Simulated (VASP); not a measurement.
A 62-atom supercell of InP (zinc blende) holds In vacancy with a neighbouring P vacancy in charge state -2. It is relaxed twice with PBE, with the total moment held at 0 (without spin polarisation) and at 2 μB. The energies compared are HSE06 single points at these PBE geometries. Calculation: HSE06 screened hybrid, VASP's PBE PAW potentials (set 64) (plane waves; VASP). Settings: PREC = Normal, LREAL = Auto, ISYM = 0, NELECT = 250.0, EDIFF = 1E-5, 400 eV cut-off, 1×1×1 Γ-centred mesh, Gaussian smearing of 0.050 eV, potentials In P.

The cell is charged, with a uniform compensating background. The supercell is sampled at Γ alone, which is coarse: total energies, pressure and levels can be off, energies of defects by several tenths of an eV.

Which spin state lies lower, and by how much?

The state with 0 μB lies lower, by 1.04 eV.

The cell is a supercell with a defect, built from InP (zinc blende). The cell's shape comes from a PBE relaxation.
